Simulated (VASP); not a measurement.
Method: PBE GGA, VASP's PBE PAW potentials (set 64) (plane waves; VASP).

VASP ran on this input.

POSCAR:
```
WC
1.0
  1.4624212897  -2.5329880520   0.0000000000
  1.4624212897   2.5329880520   0.0000000000
  0.0000000000   0.0000000000   2.8483751412
W C
1 1
Direct
  0.0000000000   0.0000000000   0.0000000000
  0.4017127485   0.7350467485   0.5000000000
```

File KPOINTS:
```
Automatic mesh
0
gamma
 14 14 12
0 0 0
```

### INCAR
```
LMAXMIX = 6   ! l cut-off of mixed one-centre charges
ENCUT = 600   ! plane-wave cut-off (eV)
SIGMA = 0.1   ! width (eV)
NELM = 100
ISIF = 2   ! forces and stress, cell fixed
LASPH = .TRUE.   ! aspherical one-centre terms
SYSTEM = WC
ISMEAR = 1   ! Methfessel-Paxton
ALGO = Normal   ! blocked Davidson
LREAL = .FALSE.
EDIFF = 1E-7   ! SCF stop (eV)
GGA = PE
LCHARG = .FALSE.
LWAVE = .FALSE.
PREC = Accurate
```

POTCAR, in this order: W_sv C (PBE.64 set). Program: vasp_std.

Output

**OSZICAR**
```
       N       E                     dE             d eps       ncg     rms          rms(c)
DAV:   1     0.121268356219E+03    0.12127E+03   -0.10647E+04 18200   0.170E+03
DAV:   2    -0.207226807108E+02   -0.14199E+03   -0.13826E+03 20455   0.407E+02
DAV:   3    -0.252112302984E+02   -0.44885E+01   -0.44423E+01 22763   0.651E+01
DAV:   4    -0.252571465468E+02   -0.45916E-01   -0.45896E-01 19525   0.704E+00
DAV:   5    -0.252575273145E+02   -0.38077E-03   -0.38075E-03 22210   0.669E-01    0.323E+01
DAV:   6    -0.222656548538E+02    0.29919E+01   -0.10226E+01 20870   0.322E+01    0.852E+00
DAV:   7    -0.221845802337E+02    0.81075E-01   -0.50875E-01 19120   0.625E+00    0.627E+00
DAV:   8    -0.221569670937E+02    0.27613E-01   -0.75130E-02 20710   0.273E+00    0.774E-01
DAV:   9    -0.221559131622E+02    0.10539E-02   -0.39470E-03 19595   0.520E-01    0.146E-01
DAV:  10    -0.221558565490E+02    0.56613E-04   -0.29331E-04 21675   0.230E-01    0.671E-02
DAV:  11    -0.221558559010E+02    0.64794E-06   -0.19996E-05 20100   0.446E-02    0.827E-03
DAV:  12    -0.221558549056E+02    0.99537E-06   -0.45965E-06 20090   0.217E-02    0.423E-03
DAV:  13    -0.221558549084E+02   -0.28026E-08   -0.12491E-07 12556   0.391E-03
   1 F= -.22155855E+02 E0= -.22155888E+02  d E =0.100444E-03
```

**OUTCAR**
```
------------------------ aborting loop because EDIFF is reached ----------------------------------------
  FORCE on cell =-STRESS in cart. coord.  units (eV):
  Direction    XX          YY          ZZ          XY          YZ          ZX
  --------------------------------------------------------------------------------------
  Total        0.5223390      0.5054337      1.2936180     -0.9326665      0.0000000      0.0000000
  in kB       39.6579472     38.3744313     98.2163523    -70.8115572      0.0000000      0.0000000
  external PRESSURE =      58.7495769 kB  Pullay stress =       0.0000000 kB
  volume of cell :       21.10
      direct lattice vectors                 reciprocal lattice vectors
     1.462421290 -2.532988052  0.000000000     0.341898743 -0.197395325  0.000000000
     1.462421290  2.532988052  0.000000000     0.341898743  0.197395325  0.000000000
     0.000000000  0.000000000  2.848375141     0.000000000  0.000000000  0.351077351
 POSITION                                       TOTAL-FORCE (eV/Angst)
 -----------------------------------------------------------------------------------
      0.00000      0.00000      0.00000         2.890761     -0.391419      0.000000
      1.66242      0.84433      1.42419        -2.890761      0.391419      0.000000
 -----------------------------------------------------------------------------------
    total drift:                               -0.000119      0.000020      0.000000
  FREE ENERGIE OF THE ION-ELECTRON SYSTEM (eV)
  ---------------------------------------------------
  free  energy   TOTEN  =       -22.1558549084 eV

  energy  without entropy=      -22.1559553528  energy(sigma->0) =      -22.15588839
```
(Selected blocks of OUTCAR.)

The compound is WC in the wc structure. This cell was strained or had an atom moved on purpose.
